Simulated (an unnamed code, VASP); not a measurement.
# Cross-check of SnPt between VASP and the unnamed code

Aim: how closely do two programs agree when they are given the same cell, functional and k mesh? The cell is generated by rule, not measured, and may not be a known phase. The two relaxations start from unlike cells of this crystal (the structure described is the unnamed code's start), so only their ends are compared.

Method: plane waves, with VASP 6.6.1 beside it; LDA, in the unnamed code.

The structure was built from a prototype and need not be the compound's stable phase.

## Step 1: The structure

Symmetry: P2_1, No. 4, monoclinic system. The conventional cell has a = 4.177 Å, b = 5.907 Å, c = 4.177 Å, α = 90.00°, β = 90.00°, γ = 90.00°. Nearest to Pt lie 4 Sn at 2.56 to 2.59 Å. Sn has 4 Pt at 2.56 to 2.59 Å nearest. Farther neighbours are not listed.

As a file:

```
Pt Sn
1.0
     0.00000   -2.95333   -2.95333
     0.00000    2.95333   -2.95333
     5.90666    0.00000    0.00000
Pt Sn
2 2
Direct
  0.53385 0.46775 0.50000
  0.96615 0.03225 0.00000
  0.03813 0.53634 0.75000
  0.46187 0.96366 0.25000
```

## Step 2: VASP: relaxation of cell and atoms, LDA

The relaxed volume is the usual yardstick between codes: in a stiff, nearly cubic crystal its relative difference is about their pressure difference at one cell divided by the bulk modulus.

Lines of VASP's logs that name or quote its potential files are left out.

Input file INCAR:

```
SYSTEM = SnPt
PREC = Accurate
ENCUT = 500
EDIFF = 1E-07
NELM = 120
ISMEAR = 1
SIGMA = 0.15
LREAL = .FALSE.
ALGO = Normal
GGA = PW92
NBANDS = 30
LASPH = .TRUE.
LORBIT = 11
LWAVE = .FALSE.
LCHARG = .FALSE.
ISIF = 3
IBRION = 2
NSW = 80
EDIFFG = -0.005
GGA_COMPAT = .FALSE.
NELMIN = 4
KPAR = 2
```

Input file POSCAR:

```
SnPt
1.0
    0.0000000000     -2.0340058720     -3.5471683394
    0.0000000000      2.0644816738     -3.5297682079
    5.4151391517      0.0000000000      0.0000000000
Pt Sn
2 2
Direct
    0.7501579052      0.2499060362      0.4999299225
    0.7498420948      0.2500939638      0.9999299225
    0.0837373973      0.5837685605      0.7500700351
    0.4162626027      0.9162314395      0.2500700351
```

Input file KPOINTS:

```
Automatic mesh
0
Gamma
10 10 6
0 0 0
```

The projector-augmented-wave data sets are Pt and Sn_d (LDA family, release 64).

Command:

```console
$ mpirun -np 2 vasp_std
```

Numbers of over 12 decimals in the logs are rounded to 6 here.

Output:

```text
[banner, memory and clock lines left out]
running    2 mpi-ranks, on    1 nodes
 distrk:  each k-point on    1 cores,    2 groups
 distr:  one band on    1 cores,    1 groups

 POSCAR found type information on POSCAR PtSn
 POSCAR found :  2 types and       4 ions
|                                                                             |
|               ----> ADVICE to this user running VASP <----                  |
|                                                                             |
|     You enforced a specific xc type in the INCAR file but a different       |
|     [... a line on the potential file left out ...]
|     I HOPE YOU KNOW WHAT YOU ARE DOING!                                     |
|                                                                             |

 LDA part: xc-table for (Slater(with rela. corr.)+PW92), standard interpolation
 POSCAR, INCAR and KPOINTS ok, starting setup
 FFT: planning ... GRIDC
 FFT: planning ... GRID_SOFT
 FFT: planning ... GRID
 WAVECAR not read
 entering main loop
       N       E                     dE             d eps       ncg     rms          rms(c)
DAV:   1     0.479093276416E+03    0.47909E+03   -0.22746E+04 13036   0.236E+03
DAV:   2     0.345235217931E+02   -0.44457E+03   -0.42499E+03 12714   0.604E+02
DAV:   3    -0.247566383206E+02   -0.59280E+02   -0.56442E+02 14184   0.176E+02
DAV:   4    -0.270783142150E+02   -0.23217E+01   -0.23078E+01 14298   0.378E+01
DAV:   5    -0.271493162726E+02   -0.71002E-01   -0.70986E-01 16022   0.684E+00    0.129E+01
DAV:   6    -0.265015865399E+02    0.64773E+00   -0.21019E+00 13686   0.952E+00    0.578E+00
DAV:   7    -0.263791251023E+02    0.12246E+00   -0.18686E-01 15692   0.466E+00    0.300E+00
DAV:   8    -0.263473274734E+02    0.31798E-01   -0.64744E-02 14810   0.182E+00    0.312E-01
DAV:   9    -0.263464636620E+02    0.86381E-03   -0.44200E-03 15698   0.763E-01    0.157E-01
DAV:  10    -0.263463346483E+02    0.12901E-03   -0.77363E-04 16042   0.303E-01    0.378E-02
DAV:  11    -0.263463316437E+02    0.30046E-05   -0.40720E-05 13844   0.603E-02    0.155E-02
DAV:  12    -0.263463303019E+02    0.13418E-05   -0.53119E-06 15956   0.242E-02    0.238E-03
DAV:  13    -0.263463303453E+02   -0.43353E-07   -0.55205E-07 13144   0.460E-03
   1 F= -.26346330E+02 E0= -.26346270E+02  d E =-.263463E+02
[... from here on, the cycles between the ionic steps are left out ...]
   2 F= -.26346356E+02 E0= -.26346292E+02  d E =-.253007E-04
   3 F= -.26346357E+02 E0= -.26346293E+02  d E =-.261640E-04
   4 F= -.26346366E+02 E0= -.26346299E+02  d E =-.978297E-05
   5 F= -.26346366E+02 E0= -.26346299E+02  d E =-.978132E-05
   6 F= -.26346374E+02 E0= -.26346307E+02  d E =-.740223E-05
   7 F= -.26346386E+02 E0= -.26346321E+02  d E =-.196431E-04
   8 F= -.26346387E+02 E0= -.26346322E+02  d E =-.204086E-04
 curvature:  -3.71 expect dE=-0.228E-04 dE for cont linesearch -0.211E-08
 trial: gam= 0.16729 g(F)=  0.471E-05 g(S)=  0.143E-05 ort =-0.136E-06 (trialstep = 0.111E+01)
 search vector abs. value=  0.701E-05
 bond charge predicted
       N       E                     dE             d eps       ncg     rms          rms(c)
DAV:   1    -0.263463894756E+02   -0.27585E-05   -0.20604E-03 13838   0.258E-01    0.161E-02
DAV:   2    -0.263463920805E+02   -0.26049E-05   -0.80615E-05 16402   0.721E-02    0.728E-03
DAV:   3    -0.263463911923E+02    0.88821E-06   -0.30070E-06 16780   0.175E-02    0.436E-03
DAV:   4    -0.263463908009E+02    0.39143E-06   -0.10367E-06 16000   0.130E-02    0.123E-03
DAV:   5    -0.263463907978E+02    0.30823E-08   -0.14960E-07  7348   0.377E-03
   9 F= -.26346391E+02 E0= -.26346330E+02  d E =-.409865E-05
 trial-energy change:   -0.000004  1 .order   -0.000004   -0.000007   -0.000001
 step:   1.3700(harm=  1.3700)  dis= 0.00045  next Energy=   -26.346391 (dE=-0.419E-05)
 reached required accuracy - stopping structural energy minimisation
```

Parts of OUTCAR (step 2):

```text
ion  position               nearest neighbor table
   1  0.750  0.250  0.500-   2 2.71   2 2.71   4 2.72   4 2.72   3 2.72   4 2.72   3 2.72   3 2.72

  LATTYP: Found a simple monoclinic cell.
 ALAT       =     4.0889586835
 B/A-ratio  =     1.3243320784
 C/A-ratio  =     1.0000527830
 COS(beta)  =    -0.4976843571

 Subroutine GETGRP returns: Found  2 space group operations
 (whereof  1 operations were pure point group operations)

The static configuration has the point symmetry C_1 .
 The point group associated with its full space group is C_2 .

 Found    208 irreducible k-points:

   k-points           NKPTS =    208   k-points in BZ     NKDIM =    208   number of bands    NBANDS=     30

   dimension x,y,z NGX =    30 NGY =   30 NGZ =   40
   dimension x,y,z NGXF=    60 NGYF=   60 NGZF=   80

   ENCUT  =  500.0 eV  36.75 Ry    6.06 a.u.   7.46  7.46  9.87*2*pi/ulx,y,z

   NELECT =      48.0000    total number of electrons

 k-points in reciprocal lattice and weights: Automatic mesh
   0.00000000  0.00000000  0.00000000       0.002
   0.10000000  0.00000000  0.00000000       0.003
   0.20000000  0.00000000  0.00000000       0.003
   0.30000000  0.00000000  0.00000000       0.003
   0.40000000  0.00000000  0.00000000       0.003
   0.50000000  0.00000000  0.00000000       0.002
   0.00000000  0.10000000  0.00000000       0.003
   0.10000000  0.10000000  0.00000000       0.003
   0.20000000  0.10000000  0.00000000       0.003
[...]
0.40000000  0.50000000  0.50000000       0.003
   0.50000000  0.50000000  0.50000000       0.002

 average (electrostatic) potential at core
       1 -64.4829       2 -64.4829       3 -96.8574       4 -96.8574

 E-fermi :   9.9145

 k-point     1 :       0.0000    0.0000    0.0000
  band No.  band energies     occupation
    ...
     18       5.6610      2.00000
     19       6.6240      2.00000
     20       6.6245      2.00000
     21       7.9559      2.00000
     22       7.9564      2.00000
     23      11.1988     -0.00000
     24      11.6775     -0.00000
     25      11.6830     -0.00000
     26      13.7218      0.00000
     27      14.7017      0.00000
    ...

 k-point     2 :       0.1000    0.0000    0.0000
  band No.  band energies     occupation
    ...
     18       5.6606      2.00000
     19       6.5333      2.00000
     20       6.6602      2.00000
     21       7.9378      2.00000
     22       7.9583      2.00000
     23      10.7132     -0.00000
     24      11.1290     -0.00000
     25      11.3518     -0.00000
     26      13.4242      0.00000
     27      14.7491      0.00000
    ...

 k-point     3 :       0.2000    0.0000    0.0000
  band No.  band energies     occupation
    ...
     19       6.3242      2.00000
     20       6.7567      2.00000
     21       7.8951      2.00000
     22       7.9644      2.00000
     23       9.0640      2.00000
     24      10.5514     -0.00000
     25      10.8725     -0.00000
     26      12.8522     -0.00000
     27      14.4169      0.00000
     28      15.1678      0.00000
    ...

  Total        0.0043716      0.0021309      0.0066873      0.0000000      0.0000229      0.0000000
  in kB        0.0891936      0.0434764      0.1364417      0.0000000      0.0004676      0.0000000
  external PRESSURE =       0.0897039 kB  Pullay stress =       0.0000000 kB

  energy-cutoff  :      500.00
  volume of cell :       78.53
      direct lattice vectors                 reciprocal lattice vectors
     0.000000000 -2.031435333 -3.552407593     0.000000000 -0.243700309 -0.142139822
     0.000000000  2.061765893 -3.534920599     0.000000000  0.244905876 -0.140048808
     5.413647280  0.000000000  0.000000000     0.184718351  0.000000000  0.000000000

 POSITION                                       TOTAL-FORCE (eV/Angst)
 -----------------------------------------------------------------------------------
      2.70710     -1.00791     -3.54794        -0.002323     -0.001003     -0.000440
      0.00028     -1.00836     -3.54814        -0.002323      0.001003      0.000440
      4.05995      1.03342     -2.35847         0.002323     -0.000016      0.000287
      1.35313      1.04351     -4.72011         0.002323      0.000016     -0.000287
 -----------------------------------------------------------------------------------
    total drift:                               -0.000198     -0.000000      0.000000

  FREE ENERGIE OF THE ION-ELECTRON SYSTEM (eV)
  ---------------------------------------------------
  free  energy   TOTEN  =       -26.3463907978 eV

  energy  without entropy=      -26.3462069388  energy(sigma->0) =      -26.34632951

 reached required accuracy - stopping structural energy minimisation

 total charge
# of ion       s       p       d       tot
------------------------------------------
    1        0.704   0.602   8.207   9.512
    2        0.704   0.602   8.207   9.512
    3        1.134   1.158  10.068  12.359
    4        1.134   1.158  10.068  12.359
--------------------------------------------------
tot          3.675   3.520  36.548  43.743

[... 3 further parts left out ...]
```

CONTCAR:

```
SnPt
   1.00000000000000
     0.0000000000000000   -2.0314353333672499   -3.5524075931533727
     0.0000000000000000    2.0617658928289444   -3.5349205991676365
     5.4136472795267485    0.0000000000000000    0.0000000000000000
  Pt              Sn
     2     2
Direct
     0.7499311130752884    0.2500411592953764    0.5000518737067149
     0.7500688869247116    0.2499588407046236    0.0000518737067150
     0.0833874371787552    0.5833924772161788    0.7499480838932886
     0.4166125628212447    0.9166075227838212    0.2499480838932886
```

The run keeps the 2 symmetry operations of its start, so it cannot find a distortion of lower symmetry.

## Step 3: unnamed code: relaxation of cell and atoms, LDA

The unnamed code runs on its default PAW (the set named soft_2) files.

Its own start cell and the same functional (in two slightly different forms), mesh and smearing now go to the unnamed code, which takes its cutoff from its data sets.

Input file input.yaml:

```yaml
crystal:
  lattice:
    - [0.0, -2.9533293504, -2.9533293504]
    - [0.0, 2.9533293504, -2.9533293504]
    - [5.9066587008, 0.0, 0.0]
  atoms:
    - { symbol: Pt, position: [0.5338517521, 0.4677457148, 0.5] }
    - { symbol: Pt, position: [-0.0338517521, 0.0322542852, 0.0] }
    - { symbol: Sn, position: [0.0381350271, 0.5363354321, 0.75] }
    - { symbol: Sn, position: [0.4618649729, -0.0363354321, 0.25] }
kpoints:
  mp_grid: { grid: [10, 10, 6] }
hamiltonian:
  xc: lda
scf:
  occupations: { method: methfessel_paxton, width: 0.15 }
output:
  forces: true
  stress: true
  eigenvalues: true
  write_density: true
  write_potential: true
  elf: true
  volumetric_format: npy
relax:
  adjacent_minimum: "off"
  f_tol: 0.002
  max_steps: 120
  cell: { stress_tol: 0.03 }
```

Command:

```console
$ dft run input.yaml --threads 4 --pin off --max-ram 7168MiB --backend cpu --events-out ev --progress --plain --runs-dir out
```

Output:

```text
Engine: dft, aarch64-unknown-linux-gnu
Pseudopotentials: kind: paw
Pseudopotential: Pt, paw, valence charge 18, recommended cutoff 420 eV (normal), Pt.paw
Pseudopotential: Sn, paw, valence charge 14, recommended cutoff 420 eV (normal), Sn.paw
Functional definition: SPW92
  exchange = slater_x
  correlation = pw_c
Crystal: 4 atoms, lattice volume = 103.038 Å³
Basis set: ecut = 420 eV, 1963 PW (Γ)
Bands: 39, of which v1, the nominal top of the filled ones, is band 32 counted from 1 (31 counted from 0)
Symmetry: 2 space group operations
Space group: P21 (ITA 4), of the structure as read, at distance tolerance 4.7e-5 Å
k-points: 208 of 600 (time reversal used)
Non-local potential: Pt, projectors of the file, l = 0: 3, l = 1: 2, l = 2: 2, l = 3: 1
Non-local potential: Sn, projectors of the file, l = 0: 2, l = 1: 2, l = 2: 2, l = 3: 2
PAW form: soft (Blöchl's): semilocal exchange-correlation on the pseudo side does not see the compensation charge
PAW frozen core: Pt, regenerated for the run's functional, and the local potential with it (the file was generated under x = pbe(κ = 0.804, μ = 0.219515), c = pbe(β = 0.066725))
PAW frozen core: Sn, regenerated for the run's functional, and the local potential with it (the file was generated under x = pbe(κ = 0.804, μ = 0.219515), c = pbe(β = 0.066725))
PAW one-centre angular grid: Pt, 590 points (default); XC on 64 Gauss nodes
PAW one-centre angular grid: Sn, 590 points (default); XC on 64 Gauss nodes
Initial density: superposition of atomic densities (neutral atoms: chi_scale 0, normalization atom), corrected by the library's trained network
Initial wavefunctions: pseudopotential atomic-orbital guess
Functional: x = slater, c = lda
SCF iter   1: F=—  HF=-36249.149147 eV  |F-HF|=—  |Δ(HF+E_count)|=         —  Δρ=5.68e-3  dr2=1.74e-2  ethr=1.77e-3  ⟨swp⟩=6.6  Hψ=32897  notcnv=0  defer=1
preconditioner: auto → LDOS  [metal: Δε(μ)=0.008 eV  Ē_g=14.827 eV  σ=0.150 eV  W_gap=0.05  n_scr=28 (ndim 8)  ℏωp=25.3 eV  f_vac=0.029  D(μ)=1.75/eV (n_scr^D=6)  β→1.0]
SCF iter   2: F=—  HF=-36249.146358 eV  |F-HF|=—  |Δ(HF+E_count)|=   2.79e-3  S|Δr|=    0.00e0  Δρ=3.10e-3  dr2=9.26e-3  ethr=2.72e-5  ⟨swp⟩=2.0  Hψ=14787  notcnv=0  defer=1
SCF iter   3: F=—  HF=-36249.142403 eV  |F-HF|=—  |Δ(HF+E_count)|=   3.95e-3  S|Δr|=    0.00e0  Δρ=5.21e-4  dr2=2.20e-4  ethr=1.45e-5  ⟨swp⟩=2.0  Hψ=12743  notcnv=0  defer=1
SCF iter   4: F=—  HF=-36249.142339 eV  |F-HF|=—  |Δ(HF+E_count)|=   6.35e-5  S|Δr|=    0.00e0  Δρ=1.43e-4  dr2=2.43e-5  ethr=3.44e-7  ⟨swp⟩=2.0  Hψ=14081  notcnv=0  defer=1
SCF iter   5: F=—  HF=-36249.142335 eV  |F-HF|=—  |Δ(HF+E_count)|=   4.64e-6  S|Δr|=    0.00e0  Δρ=2.83e-5  dr2=9.90e-7  ethr=3.79e-8  ⟨swp⟩=2.0  Hψ=12741  notcnv=0  defer=1
SCF iter   6: F=-36249.142335 eV  HF=-36249.142335 eV  |F-HF|=4.69e-8  |Δ(HF+E_count)|=   5.71e-8  S|Δr|=    0.00e0  Δρ=9.49e-6  dr2=9.84e-8  ethr=1.56e-10  ⟨swp⟩=14.2  Hψ=61695  notcnv=0
SCF 1 converged in 6 iterations: F = -36249.142335 eV  dr2 = 9.84e-8
  greatest PAW one-centre occupation: 1.000 electrons in one spin orbital (limit 2), on the Pt atom at site 1 (counted from 0), in its partial waves of l = 0
relax step   1: F+E_penalty+E_count = -36249.14233473 eV  Δ(F+E_penalty+E_count) = +0.000e0 eV  max|allowed force component| = 2.821e-2 eV/Å  Δτ_max = 0.0000 Å  P = -1.751 GPa  Ω = 103.038 Å³  (6 SCF iters, dr2 threshold 1.00e-7 eV, accepted)
[...]
relax step  17: F+E_penalty+E_count = -36251.41343380 eV  Δ(F+E_penalty+E_count) = -1.717e-4 eV  max|allowed force component| = 5.036e-4 eV/Å  Δτ_max = 0.0000 Å  P = -0.005 GPa  Ω = 78.356 Å³  stress off target by 3.45e-2 GPa  SCF on the basis re-selected at this cell (its energy is not comparable with the rows above)  (6 SCF iters)
[...]
relax step  18: F+E_penalty+E_count = -36251.41344759 eV  Δ(F+E_penalty+E_count) = -1.379e-5 eV  max|allowed force component| = 1.288e-4 eV/Å  Δτ_max = 0.0013 Å  P = +0.000 GPa  Ω = 78.353 Å³  energy of the carried Pulay correction = +1.424e-6 eV  (5 SCF iters, dr2 threshold 2.98e-9 eV, accepted)
[...]
relax step  19: F+E_penalty+E_count = -36251.41344073 eV  Δ(F+E_penalty+E_count) = +6.861e-6 eV  max|allowed force component| = 1.421e-4 eV/Å  Δτ_max = 0.0000 Å  P = +0.000 GPa  Ω = 78.353 Å³  stress off target by 5.13e-3 GPa  SCF on the basis re-selected at this cell (its energy is not comparable with the rows above)  (4 SCF iters)
basis re-selected at this cell: Δ(F+E_penalty+E_count) = +6.861e-6 eV, ΔP = +0.000 GPa vs the last step (what re-selecting the basis moved, of the pressure what is left beyond the Pulay correction that the steps carried, after the strain that the cell walked since its last selection, with what the two solves' SCF thresholds leave and, on support functions, any second-order correction that the steps lacked; it is no m [...]
SCF converged after 4 iterations
Stability not checked: this state was not tested for a lower state beside it, because cold or Methfessel-Paxton smearing, or corrected tetrahedra, fill the levels in a way that the test cannot read (fill_not_monotonic; see scf.lower_state_search)
Free energy (F): -36251.413441 eV
Harris-Foulkes:  -36251.413441 eV  (|F-HF|=0.00e0)
Internal energy: -36251.412838 eV  (E = F + TS)
E sigma→0 (E₀):  -36251.413290 eV
Entropy (-TS):   -0.000602 eV (-0.151 meV/atom)
Fermi energy:    16.370170 eV
--- Per-component energies (eV) ---
  E_band       = -534.576314
  E_kinetic    = 1661.991233
  E_local      = -5423.503713  (includes V_loc(G=0)·N_el)
  E_nonlocal   = 359.110422
  E_hartree    = 2493.204717
  E_xc         = -1281.020696
  E_vxc        = -806.163386  (∫ρ·V_xc dr)
  E_paw        = -26352.617829  (= ΣΔE_a)
  E_vpaw       = -1312.420721  (= ΣTr[D̂ρ^β])
  E_aug_tail   = 0.000369  (compensation charges beyond the density's cutoff)
  E_ewald      = -7710.354877
  E_core_change = 1.777535  (= ΣΔE_core)
  E_smearing   = -0.000602  (= −TS)
  E_closure    = -0.000000  (closes the sum)
  Σ components = -36251.413441   (vs F -36251.413441, Δ=0.00e0)
--- Forces (eV/Å), atoms counted from 1 ---
  atom   1  Pt     0.00003524     0.00004831    -0.00001554
  atom   2  Pt     0.00003524    -0.00004831     0.00001554
  atom   3  Sn    -0.00003524    -0.00001039     0.00014205
  atom   4  Sn    -0.00003524     0.00001039    -0.00014205
  max |Σ_I F_I| component: 3.40e-9 eV/Å
--- Stress (GPa, compression-positive) ---
       -0.001181      -0.000000      -0.000000
       -0.000000      -0.002891       0.000080
       -0.000000       0.000080       0.005132
  P = ⅓ Tr σ = 0.0004 GPa (0.004 kbar)
--- Band table (eV; the first three rows and the last of 208) ---
  k-point 0: bands = [... 28 lower, 14.4238, 14.4241, 17.6774, 18.1346, 18.1383, 20.1737, 21.1707, 21.7437, ... 3 higher]
  k-point 1: bands = [... 28 lower, 14.1099, 14.1104, 17.1753, 18.5639, 18.5672, 20.2740, 20.6166, 21.6325, ... 3 higher]
  k-point 2: bands = [... 28 lower, 13.4982, 13.4989, 16.6743, 18.7844, 19.5018, 19.5044, 21.2413, 21.2417, ... 3 higher]
  k-point 207: bands = [... 28 lower, 13.3409, 13.3409, 13.7355, 13.7355, 18.0473, 18.0473, 19.8542, 19.8542, ... 3 higher]
--- Relaxed structure (16 steps of the walk, 16 accepted, 3 SCFs on fresh bases) ---
  F+E_penalty+E_count = -36251.41344073 eV   max|allowed force component| = 1.421e-4 eV/Å   (the final SCF, on the basis selected at the relaxed cell)
  cell:  # Å, volume = 78.3532 Å³
    - [0.0, -2.045209, -3.541609]
    - [0.0, 2.045225, -3.541625]
    - [5.408612, 0.0, 0.0]
  atoms:
    - { symbol: Pt, position: [0.750002, 0.249997, 0.499999] }
    - { symbol: Pt, position: [-0.250002, 0.250003, -7.94692335356401e-7] }
    - { symbol: Sn, position: [0.083369, 0.583373, 0.750001] }
    - { symbol: Sn, position: [0.416631, -0.083373, 0.250001] }
```

Run time: 5.9 min. Hardware: 4 threads of Arm Neoverse V2, shared host.

## Step 4: Comparison

Known differences besides the potentials themselves: the data sets hold 64 valence electrons in the unnamed code (on its default PAW (the set named soft_2) files) and 48 in VASP; the cutoff is 420 eV in the unnamed code and 500 eV in VASP; VASP's log shows a relativistic correction to its local exchange, the unnamed code's none; the unnamed code adds a Pulay correction to the stress that steers its cell, VASP none. Total energies have different zeros and are not compared.

Compared:

| quantity | unnamed code | VASP | difference |
| --- | --- | --- | --- |
| volume (Å³) | 78.35 | 78.53 | -0.22 % |
| edge a after relaxation, in the typed setting (Å) | 4.090 | 4.092 | -0.06 % |
| edge c after relaxation, in the typed setting (Å) | 5.409 | 5.414 | -0.09 % |

## Step 5: What came out

| Property | Result |
| --- | --- |
| difference in volume (relaxation of cell and atoms, LDA) | -0.22 % |

What this shows: The difference in volume is -0.22 % (relaxation of cell and atoms, LDA), within the 1.2 % picked in this series as the mark of a large difference, as far as the stopping tolerances let one tell. The data sets hold unlike numbers of valence electrons (64 in the unnamed code and 48 in VASP), so part of the differences may come from the potentials. How closely two codes agree says nothing of how well the functional describes the real material.

[Lines on the potential files, build, host, timing and source positions are cut from VASP's logs without a mark.]

[Logs are printed without paths, hosts, clocks, repeated set-up lines and the standing remarks that a program may print on its own settings, such as how far it seeks lower states.]

[Hosts, paths, dates, database ids (printed as entryN), source tags and the programs' standing remarks are cut or masked in the printed files.]

[VASP runs that did not converge can be left out without a line of their own.]
